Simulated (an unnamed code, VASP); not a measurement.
# SnO2 in two plane-wave programs

Wanted: the spread between two codes on one cell, functional and k mesh. The cell is taken from a series of runs on this material, whose earlier steps may have relaxed, scaled, displaced or heated it; both programs get it as it stands.

Calculated with the unnamed code; plane waves, with VASP 6.6.1 beside it; PBE.

## 1. The starting structure

The cell holds 3 atoms: 1 Sn and 2 O. Its edges and angles: a = 3.101 Å, b = 3.218 Å, c = 28.700 Å, α = 90.0°, β = 90.0°, γ = 118.8°. Vacuum lies along c.

## 2. The unnamed code: zone-centre phonons, PBE, pair 1

The unnamed code runs on its PAW soft_1 files.

Second derivatives magnify differences that forces hide, and they need a tight electronic threshold.

File input.yaml:

```yaml
crystal:
  lattice:
    - [3.1014260212, 0.0, 0.0]
    - [-1.5507130106, 2.8202094084, 0.0]
    - [0.0, 0.0, 28.7]
  atoms:
    - { symbol: Sn, position: [0.3339824265, 0.667964853, 0.3484320557] }
    - { symbol: O, position: [0.66634212, 0.3326842401, 0.3911286071] }
    - { symbol: O, position: [0.66634212, 0.3326842401, 0.3057355043] }
  periodic: [true, true, false]
kpoints:
  mp_grid: { grid: [12, 12, 1] }
hamiltonian:
  xc: pbe
  pseudopotentials: { kind: paw, paw: { folder: soft_1 } }
scf:
  occupations: { method: fixed }
output:
  eigenvalues: true
phonons:
  method: dfpt
```

The run is started by

```bash
$ dft run input.yaml --threads 4 --pin off --max-ram 16384MiB --backend cpu --events-out ev --progress --plain --runs-dir out
```

Numbers of over 12 decimals in the logs are rounded to 6 here.

What it wrote:

```text
Warning: crystal.symmetry: narrowed to the stabiliser of the run's FFT grids — unitary ops 4 → 2. A phonons.method: dfpt run fills in the rows of the dynamical matrix that it does not solve by its symmetry operations, which is exact only for operations that map its FFT grids onto themselves: filled in by any other, the frequencies could depend on the order in which like atoms are typed, or, by more than the grids' own error, on where the crystal sits among the grids' points. Excluded: 2 operations. The run can therefore solve more perturbations, solve them on more k-points, or both, and cost more. [rest of the remark cut]
Engine: dft, aarch64-unknown-linux-gnu
Pseudopotentials: kind: paw
Pseudopotential: Sn, paw, valence charge 14, recommended cutoff 420 eV (normal), soft_1/Sn.paw
Pseudopotential: O, paw, valence charge 6, recommended cutoff 420 eV (normal), soft_1/O.paw
Functional definition: PBE
  parameter kappa = 0.804
  parameter beta = 0.066725
  exchange = pbe_x(kappa = kappa, mu = beta*pi^2/3)
  correlation = pbe_c(beta = beta)
Crystal: 3 atoms, lattice volume = 251.029 Å³
Basis set: ecut = 420 eV, 4907 PW (Γ), exchange–correlation on 48×48×384 points (8 copies of the dense FFT grid, shifted against one another)
Bands: 17, of which v1, the nominal top of the filled ones, is band 13 counted from 1 (12 counted from 0)
Symmetry: 4 space group operations
k-points: 43 of 144 (irreducible under 2 space group operations, time reversal used)
Non-local potential: Sn, projectors of the file, l = 0: 2, l = 1: 2, l = 2: 2, l = 3: 1
Non-local potential: O, projectors of the file, l = 0: 2, l = 1: 2, l = 2: 1
PAW form: soft (Blöchl's): semilocal exchange-correlation on the pseudo side does not see the compensation charge
PAW one-centre angular grid: Sn, 590 points (default); XC on 64 Gauss nodes
PAW one-centre angular grid: O, 110 points (default); XC on 64 Gauss nodes
Initial density: superposition of atomic densities (neutral atoms: chi_scale 0, normalization atom)
Initial wavefunctions: pseudopotential atomic-orbital guess
Functional: x = pbe(κ = 0.804, μ = 0.219515), c = pbe(β = 0.066725)
SCF iter   1: F=—  HF=-7160.063714 eV  |F-HF|=—  |Δ(HF+E_count)|=         —  Δρ=6.08e-2  dr2=1.15e1  ethr=3.10e-3  ⟨swp⟩=7.1  Hψ=4355  notcnv=0  defer=85
preconditioner: auto → none  [insulator: Δε(μ)=2.111 eV  Ē_g=18.247 eV  n_scr=16 (ndim 8)  ℏωp=12.0 eV  f_vac=0.800  ε∞_Penn≈1.4]
SCF iter   2: F=—  HF=-7158.621762 eV  |F-HF|=—  |Δ(HF+E_count)|=    1.44e0  Δρ=5.46e-2  dr2=6.11e0  ethr=3.10e-3  ⟨swp⟩=5.4  Hψ=2884  notcnv=0  defer=84
SCF iter   3: F=—  HF=-7157.080833 eV  |F-HF|=—  |Δ(HF+E_count)|=    1.54e0  Δρ=9.93e-3  dr2=1.21e-1  ethr=3.10e-3  ⟨swp⟩=5.1  Hψ=2594  notcnv=0  defer=84
SCF iter   4: F=—  HF=-7157.064902 eV  |F-HF|=—  |Δ(HF+E_count)|=   1.59e-2  Δρ=1.80e-3  dr2=1.14e-2  ethr=4.67e-4  ⟨swp⟩=3.8  Hψ=1906  notcnv=0  defer=85
SCF iter   5: F=—  HF=-7157.060696 eV  |F-HF|=—  |Δ(HF+E_count)|=   4.21e-3  Δρ=6.84e-4  dr2=9.19e-4  ethr=4.40e-5  ⟨swp⟩=3.5  Hψ=1571  notcnv=0  defer=86
SCF iter   6: F=—  HF=-7157.060426 eV  |F-HF|=—  |Δ(HF+E_count)|=   2.71e-4  Δρ=1.92e-4  dr2=7.29e-5  ethr=3.53e-6  ⟨swp⟩=3.4  Hψ=1848  notcnv=0  defer=86
SCF iter   7: F=—  HF=-7157.060406 eV  |F-HF|=—  |Δ(HF+E_count)|=   1.98e-5  Δρ=5.48e-5  dr2=4.50e-6  ethr=2.80e-7  ⟨swp⟩=3.0  Hψ=1597  notcnv=0  defer=86
SCF iter   8: F=—  HF=-7157.060403 eV  |F-HF|=—  |Δ(HF+E_count)|=   2.57e-6  Δρ=7.94e-6  dr2=9.97e-8  ethr=1.73e-8  ⟨swp⟩=3.6  Hψ=1656  notcnv=0  defer=86
SCF iter   9: F=—  HF=-7157.060406 eV  |F-HF|=—  |Δ(HF+E_count)|=   2.56e-6  Δρ=6.99e-7  dr2=9.59e-10  ethr=3.83e-10  ⟨swp⟩=3.6  Hψ=1680  notcnv=0  defer=84
SCF iter  10: F=-7157.060406 eV  HF=-7157.060406 eV  |F-HF|=2.27e-11  |Δ(HF+E_count)|=  5.80e-10  Δρ=1.19e-7  dr2=1.56e-11  ethr=1.00e-12  ⟨swp⟩=23.6  Hψ=9027  notcnv=0
SCF 1 converged in 10 iterations: F = -7157.060406 eV  dr2 = 1.56e-11
  greatest PAW one-centre occupation: 0.994 electrons in one spin orbital (limit 2), on the Sn atom at site 0 (counted from 0), in its partial waves of l = 2
DFPT response loops at Γ: preconditioner auto → none (the input reference at scf.mixing.eps_inf says where Resta's filter doesn't serve); β = 0.50; Broyden in place of MSR1
SCF converged after 10 iterations
Free energy (F): -7157.060406 eV
Harris-Foulkes:  -7157.060406 eV  (|F-HF|=2.27e-11)
Internal energy: -7157.060406 eV  (E = F + TS)
E sigma→0 (E₀):  -7157.060406 eV
Fermi energy:    -8.279680 eV
--- Per-component energies (eV) ---
  E_band       = -522.927087
  E_kinetic    = 500.888877
  E_local      = -44019.486749  (includes V_loc(G=0)·N_el)
  E_nonlocal   = 249.031448
  E_hartree    = 21709.478663
  E_xc         = -266.697630
  E_vxc        = -260.085839  (∫ρ·V_xc dr)
  E_paw        = -4696.235447  (= ΣΔE_a)
  E_vpaw       = -412.233832  (= ΣTr[D̂ρ^β])
  E_aug_tail   = 0.001712  (compensation charges beyond the density's cutoff)
  E_ewald      = 19365.958721
  E_smearing   = -0.000000  (= −TS)
  E_closure    = 0.000000  (closes the sum)
  Σ components = -7157.060406   (vs F -7157.060406, Δ=0.00e0)
--- Band table (eV; the first three rows and the last of 43) ---
  k-point 0: bands = [... 9 lower, -9.7162, -9.2966, -9.1154, -8.8553, -7.9600, -3.0912, -0.3602, -0.1178]
  k-point 1: bands = [... 9 lower, -9.7915, -9.5354, -9.1240, -8.8220, -7.5578, -2.7807, -0.2607, 0.0107]
  k-point 2: bands = [... 9 lower, -10.1051, -9.9921, -9.1469, -8.7339, -6.8089, -2.0057, -0.6541, 0.1713]
  k-point 42: bands = [... 9 lower, -11.4647, -11.2924, -9.8696, -8.3279, -4.6223, -3.4390, 0.5540, 0.8769]
--- Phonons (Γ-DFPT): 9 representative perturbations + reference, on 43 of 144 k-points (Σ response iterations 40) ---
  ASR residual: 8.908e-5 → 0.000e0 eV/Å²; symmetrization residual: 1.281e-5 eV/Å²
  The last average, over the group as it would stand without the narrowing to the FFT grids, took up to 4.622e-6 eV/Å² of the zone centre's force constants
  ASR residual per site (eV/Å²): 8.91e-5 2.28e-5 3.05e-5
  Γ frequencies (cm⁻¹): -194.00 -119.44 0.00 0.00 0.00 275.93 306.75 477.70 612.84
  non-analytic LO–TO correction: not included (Born effective charges unavailable; polar crystals: no LO–TO splitting at Γ)
```

The job ended after 48 s (4 threads of Arm Neoverse V1, shared host; peak memory 0.98 GiB).

The column dr2 measures how far the density is from self-consistency, as an energy; F and HF (Harris–Foulkes) agree once it is small.

## 3. VASP: zone-centre phonons, PBE, pair 1

The same cell, functional and mesh now go to VASP, with its own data sets.

Lines of VASP's logs that name or quote its potential files are left out.

File INCAR:

```
SYSTEM = SnO2
PREC = Accurate
ENCUT = 600
EDIFF = 1E-08
NELM = 120
ISMEAR = 0
SIGMA = 0.01
LREAL = .FALSE.
ALGO = Normal
GGA = PE
NBANDS = 19
LORBIT = 11
LWAVE = .FALSE.
LCHARG = .FALSE.
ISIF = 2
IBRION = 8
LASPH = .TRUE.
GGA_COMPAT = .FALSE.
EFERMI = MIDGAP
NELMDL = -8
KPAR = 2
```

File POSCAR:

```
SnO2
1.0
    3.1014260212      0.0000000000      0.0000000000
   -1.5507130106      2.8202094084      0.0000000000
    0.0000000000      0.0000000000     28.7000000000
Sn O
1 2
Direct
    0.3339824265      0.6679648530      0.3484320557
    0.6663421200      0.3326842401      0.3911286071
    0.6663421200      0.3326842401      0.3057355043
```

File KPOINTS:

```
Automatic mesh
0
Gamma
12 12 1
0 0 0
```

The projector-augmented-wave data sets are Sn_d and O (PBE family, release 64).

The run is started by

```bash
$ mpirun -np 2 vasp_std
```

What it wrote:

```text
[banner, memory and clock lines left out]
running    2 mpi-ranks, on    1 nodes
 distrk:  each k-point on    1 cores,    2 groups
 distr:  one band on    1 cores,    1 groups

 POSCAR found type information on POSCAR SnO
 POSCAR found :  2 types and       3 ions
 LDA part: xc-table for (Slater+PW92), standard interpolation
 POSCAR, INCAR and KPOINTS ok, starting setup
 FFT: planning ... GRIDC
 FFT: planning ... GRID_SOFT
 FFT: planning ... GRID
 WAVECAR not read
 entering main loop
       N       E                     dE             d eps       ncg     rms          rms(c)
DAV:   1     0.247818244186E+03    0.24782E+03   -0.12201E+04  1850   0.123E+03
DAV:   2     0.180790768537E+02   -0.22974E+03   -0.22186E+03  2276   0.279E+02
DAV:   3    -0.185859870211E+02   -0.36665E+02   -0.36138E+02  1969   0.132E+02
DAV:   4    -0.196642168088E+02   -0.10782E+01   -0.10773E+01  2279   0.279E+01
DAV:   5    -0.196826564439E+02   -0.18440E-01   -0.18439E-01  2163   0.371E+00
DAV:   6    -0.196833567739E+02   -0.70033E-03   -0.70033E-03  2352   0.689E-01
DAV:   7    -0.196833782184E+02   -0.21445E-04   -0.21445E-04  2312   0.907E-02
DAV:   8    -0.196833783917E+02   -0.17325E-06   -0.17324E-06  2344   0.916E-03    0.101E+01
DAV:   9    -0.167227970866E+02    0.29606E+01   -0.15990E+01  2618   0.674E+01    0.438E+00
DAV:  10    -0.166868493562E+02    0.35948E-01   -0.11222E+00  1809   0.806E+00    0.219E+00
DAV:  11    -0.166526228673E+02    0.34226E-01   -0.15474E-01  2247   0.306E+00    0.708E-01
DAV:  12    -0.166475068950E+02    0.51160E-02   -0.17892E-02  2625   0.166E+00    0.161E-01
DAV:  13    -0.166485369681E+02   -0.10301E-02   -0.26413E-03  2054   0.504E-01    0.509E-02
DAV:  14    -0.166487634289E+02   -0.22646E-03   -0.64185E-04  2679   0.290E-01    0.316E-02
[...]
DAV:  21    -0.166491787888E+02   -0.91457E-06   -0.47116E-08  1834   0.109E-03    0.314E-04
DAV:  22    -0.166491791776E+02   -0.38878E-06   -0.29611E-08  1688   0.945E-04    0.142E-04
DAV:  23    -0.166491796544E+02   -0.47682E-06   -0.70053E-09  1697   0.427E-04    0.125E-04
DAV:  24    -0.166491798721E+02   -0.21772E-06   -0.27626E-09  1667   0.326E-04    0.365E-05
DAV:  25    -0.166491801031E+02   -0.23101E-06   -0.19675E-09  1563   0.286E-04    0.506E-05
DAV:  26    -0.166491801382E+02   -0.35091E-07   -0.94541E-11  1790   0.179E-04    0.100E-05
DAV:  27    -0.166491801702E+02   -0.31974E-07   -0.50438E-11  1632   0.834E-05    0.985E-06
DAV:  28    -0.166491801781E+02   -0.79372E-08    0.99244E-11  1567   0.611E-05
   1 F= -.16649180E+02 E0= -.16649180E+02  d E =-.848066E-97
 Linear response reoptimize wavefunctions to high precision
DAV:   1    -0.166491801819E+02   -0.37476E-08    0.12754E-10  1581   0.436E-05
DAV:   2    -0.166491801819E+02   -0.32742E-10    0.13677E-10  1335   0.163E-05
 Linear response DOF=           6
 Linear response progress:
  Degree of freedom:   1/  6
       N       E                     dE             d eps       ncg     rms          rms(c)
RMM:   1    -0.199649286757E+00   -0.19965E+00    0.15886E+00  3555   0.168E+01
RMM:   2    -0.205241623753E+00   -0.55923E-02   -0.17267E-02  5122   0.106E+00    0.973E-02
RMM:   3    -0.204880567235E+00    0.36106E-03   -0.14328E-03  5163   0.264E-01    0.535E-02
RMM:   4    -0.204410382542E+00    0.47018E-03   -0.15264E-04  5318   0.914E-02    0.268E-02
RMM:   5    -0.204177081525E+00    0.23330E-03   -0.32400E-05  5356   0.414E-02    0.642E-03
RMM:   6    -0.204172063369E+00    0.50182E-05   -0.43013E-06  5842   0.150E-02    0.270E-03
RMM:   7    -0.204182836634E+00   -0.10773E-04   -0.90172E-07  5806   0.555E-03    0.321E-04
RMM:   8    -0.204183498437E+00   -0.66180E-06   -0.18061E-07  5907   0.215E-03    0.320E-04
RMM:   9    -0.204185954167E+00   -0.24557E-05   -0.12304E-07  5852   0.939E-04    0.340E-05
RMM:  10    -0.204185882876E+00    0.71291E-07   -0.45842E-08  6137   0.398E-04    0.243E-05
RMM:  11    -0.204185973517E+00   -0.90641E-07   -0.12641E-07  6153   0.190E-04    0.945E-06
RMM:  12    -0.204186000250E+00   -0.26734E-07   -0.81359E-08  6152   0.999E-05    0.450E-06
RMM:  13    -0.204186017109E+00   -0.16859E-07   -0.63140E-08  5841   0.594E-05    0.159E-06
RMM:  14    -0.204186026671E+00   -0.95618E-08   -0.40460E-08  5055   0.396E-05    0.821E-07
 first order change of Fermi-energy   0.23235E-04
 force on displaced ion       1 direction 1 :  -9.026  -0.003   0.000
 Linear response progress:
  Degree of freedom:   2/  6
       N       E                     dE             d eps       ncg     rms          rms(c)
RMM:   1    -0.200750276878E+00   -0.20075E+00    0.15359E+00  2059   0.167E+01
RMM:   2    -0.206384047439E+00   -0.56338E-02   -0.17438E-02  2965   0.106E+00    0.982E-02
RMM:   3    -0.206008798974E+00    0.37525E-03   -0.14619E-03  2986   0.264E-01    0.537E-02
RMM:   4    -0.205525514820E+00    0.48328E-03   -0.15170E-04  3122   0.930E-02    0.270E-02
RMM:   5    -0.205307812175E+00    0.21770E-03   -0.33017E-05  3205   0.414E-02    0.906E-03
RMM:   6    -0.205278950058E+00    0.28862E-04   -0.40277E-06  3315   0.169E-02    0.340E-03
RMM:   7    -0.205287935480E+00   -0.89854E-05   -0.70154E-07  3402   0.633E-03    0.393E-04
RMM:   8    -0.205290403112E+00   -0.24676E-05   -0.14773E-07  3436   0.250E-03    0.125E-04
RMM:   9    -0.205291645550E+00   -0.12424E-05    0.15097E-07  3477   0.102E-03    0.605E-05
[...]
RMM:   8    -0.246259022935E+00   -0.16391E-04   -0.38134E-06  3232   0.801E-03    0.194E-03
RMM:   9    -0.246254528691E+00    0.44942E-05   -0.23085E-06  3222   0.547E-03    0.849E-04
RMM:  10    -0.246259636776E+00   -0.51081E-05   -0.42885E-07  3110   0.262E-03    0.292E-04
RMM:  11    -0.246260099913E+00   -0.46314E-06   -0.76049E-08  3294   0.119E-03    0.250E-04
RMM:  12    -0.246259370523E+00    0.72939E-06   -0.38047E-08  3325   0.920E-04    0.924E-05
RMM:  13    -0.246259076997E+00    0.29353E-06    0.19712E-08  3421   0.446E-04    0.608E-05
RMM:  14    -0.246259598820E+00   -0.52182E-06    0.21062E-07  3299   0.331E-04    0.452E-05
RMM:  15    -0.246259486328E+00    0.11249E-06   -0.14909E-08  3394   0.138E-04    0.261E-05
RMM:  16    -0.246259523467E+00   -0.37139E-07    0.13649E-08  3217   0.126E-04    0.205E-05
RMM:  17    -0.246259572551E+00   -0.49084E-07    0.85165E-08  3227   0.870E-05    0.372E-06
RMM:  18    -0.246259547576E+00    0.24975E-07    0.42750E-08  3335   0.404E-05    0.438E-06
RMM:  19    -0.246259543939E+00    0.36368E-08   -0.40971E-08  3199   0.287E-05    0.110E-06
 first order change of Fermi-energy  -0.97667E-03
 force on displaced ion       1 direction 3 :  -0.000   0.021 -21.004
 Linear response progress:
  Degree of freedom:   4/  6
       N       E                     dE             d eps       ncg     rms          rms(c)
RMM:   1    -0.365341979311E+00   -0.36534E+00    0.24042E-01  5940   0.375E+00
RMM:   2    -0.354684151894E+00    0.10658E-01   -0.94443E-03  4697   0.101E+00    0.167E-01
RMM:   3    -0.356262373513E+00   -0.15782E-02   -0.12045E-03  5011   0.278E-01    0.920E-02
RMM:   4    -0.357762593688E+00   -0.15002E-02   -0.37726E-04  4754   0.153E-01    0.147E-02
RMM:   5    -0.357716917870E+00    0.45676E-04   -0.35723E-05  5266   0.444E-02    0.476E-03
RMM:   6    -0.357644440315E+00    0.72478E-04   -0.64551E-06  5493   0.179E-02    0.170E-03
RMM:   7    -0.357652120323E+00   -0.76800E-05   -0.15804E-06  5673   0.686E-03    0.103E-03
RMM:   8    -0.357652597407E+00   -0.47708E-06    0.16656E-07  5583   0.309E-03    0.575E-04
RMM:   9    -0.357651537602E+00    0.10598E-05    0.22492E-07  5672   0.131E-03    0.111E-04
RMM:  10    -0.357652342606E+00   -0.80500E-06    0.56430E-08  5819   0.546E-04    0.530E-05
RMM:  11    -0.357652097314E+00    0.24529E-06    0.15262E-07  5748   0.222E-04    0.114E-05
RMM:  12    -0.357652371776E+00   -0.27446E-06    0.22428E-08  5876   0.103E-04    0.629E-06
RMM:  13    -0.357652339660E+00    0.32116E-07    0.30536E-08  6083   0.493E-05    0.136E-06
RMM:  14    -0.357652360707E+00   -0.21047E-07   -0.14402E-08  5575   0.251E-05    0.925E-07
RMM:  15    -0.357652351229E+00    0.94786E-08    0.12680E-08  4651   0.173E-05    0.337E-07
 first order change of Fermi-energy   0.14569E-03
 force on displaced ion       2 direction 1 :  -1.923  -0.004   0.002
 Linear response progress:
  Degree of freedom:   5/  6
       N       E                     dE             d eps       ncg     rms          rms(c)
RMM:   1    -0.364901034658E+00   -0.36490E+00    0.25348E-01  3458   0.374E+00
RMM:   2    -0.355353864767E+00    0.95472E-02   -0.89173E-03  2745   0.963E-01    0.177E-01
RMM:   3    -0.356821920703E+00   -0.14681E-02   -0.11481E-03  2899   0.273E-01    0.967E-02
RMM:   4    -0.358228653173E+00   -0.14067E-02   -0.42589E-04  3071   0.158E-01    0.397E-02
RMM:   5    -0.358266100698E+00   -0.37448E-04   -0.50029E-05  3144   0.535E-02    0.125E-02
RMM:   6    -0.358147191685E+00    0.11891E-03   -0.98836E-06  3161   0.234E-02    0.186E-03
RMM:   7    -0.358155138797E+00   -0.79471E-05   -0.11852E-06  3298   0.731E-03    0.123E-03
RMM:   8    -0.358160009048E+00   -0.48703E-05   -0.44231E-07  3231   0.389E-03    0.196E-04
RMM:   9    -0.358160192542E+00   -0.18349E-06   -0.67750E-08  3302   0.135E-03    0.107E-04
RMM:  10    -0.358160669346E+00   -0.47680E-06   -0.11781E-07  3378   0.563E-04    0.345E-05
RMM:  11    -0.358160458910E+00    0.21044E-06    0.15268E-08  3352   0.269E-04    0.158E-05
RMM:  12    -0.358160541834E+00   -0.82923E-07   -0.12455E-07  3394   0.117E-04    0.596E-06
RMM:  13    -0.358160551912E+00   -0.10078E-07   -0.49274E-08  3379   0.621E-05    0.206E-06
RMM:  14    -0.358160556327E+00   -0.44154E-08   -0.16144E-08  3221   0.393E-05    0.309E-06
 first order change of Fermi-energy  -0.74603E-01
 force on displaced ion       2 direction 2 :  -0.000  -0.832   0.581
 Linear response progress:
  Degree of freedom:   6/  6
       N       E                     dE             d eps       ncg     rms          rms(c)
RMM:   1    -0.409557764957E+00   -0.40956E+00    0.22031E-01  3278   0.392E+00
RMM:   2    -0.398568977256E+00    0.10989E-01   -0.12644E-02  2885   0.806E-01    0.206E-01
RMM:   3    -0.399009192076E+00   -0.44021E-03   -0.23703E-03  2977   0.328E-01    0.879E-02
RMM:   4    -0.399357705149E+00   -0.34851E-03   -0.27401E-04  2984   0.129E-01    0.802E-02
RMM:   5    -0.399627902393E+00   -0.27020E-03   -0.22297E-04  3135   0.101E-01    0.262E-02
RMM:   6    -0.399851867218E+00   -0.22396E-03   -0.43201E-05  3234   0.419E-02    0.816E-03
RMM:   7    -0.399758955480E+00    0.92912E-04   -0.38053E-06  2996   0.158E-02    0.161E-03
RMM:   8    -0.399760804835E+00   -0.18494E-05   -0.58804E-07  3058   0.515E-03    0.109E-03
RMM:   9    -0.399747222414E+00    0.13582E-04   -0.78541E-07  3028   0.411E-03    0.505E-04
RMM:  10    -0.399738990966E+00    0.82314E-05   -0.28901E-07  3200   0.223E-03    0.298E-04
RMM:  11    -0.399731103820E+00    0.78871E-05   -0.76753E-08  3287   0.145E-03    0.165E-04
RMM:  12    -0.399729629932E+00    0.14739E-05    0.14996E-06  3191   0.718E-04    0.729E-05
RMM:  13    -0.399728646443E+00    0.98349E-06   -0.10762E-06  3363   0.471E-04    0.475E-05
RMM:  14    -0.399728123375E+00    0.52307E-06   -0.10732E-07  3206   0.277E-04    0.282E-05
RMM:  15    -0.399727510603E+00    0.61277E-06    0.13932E-07  3342   0.190E-04    0.168E-05
RMM:  16    -0.399727315532E+00    0.19507E-06   -0.92863E-09  3173   0.116E-04    0.792E-06
RMM:  17    -0.399727287493E+00    0.28040E-07   -0.95317E-10  3142   0.809E-05    0.473E-06
RMM:  18    -0.399727216083E+00    0.71410E-07    0.51700E-08  3289   0.772E-05    0.333E-06
RMM:  19    -0.399727196277E+00    0.19806E-07   -0.18604E-08  3395   0.343E-05    0.891E-07
RMM:  20    -0.399727193643E+00    0.26341E-08   -0.68188E-09  3157   0.242E-05    0.560E-07
 first order change of Fermi-energy  -0.83909E+00
 force on displaced ion       2 direction 3 :   0.000   0.580 -16.315
 Linear response finished
```

(Part 1 of 3 ends here.)

[Lines on the potential files, build, host, timing and source positions are cut from VASP's logs without a mark.]

[Logs are printed without paths, hosts, clocks, repeated set-up lines and the standing remarks that a program may print on its own settings, such as how far it seeks lower states.]

[Hosts, paths, dates, database ids (printed as entryN), source tags and the programs' standing remarks are cut or masked in the printed files.]

[VASP runs that did not converge can be left out without a line of their own.]
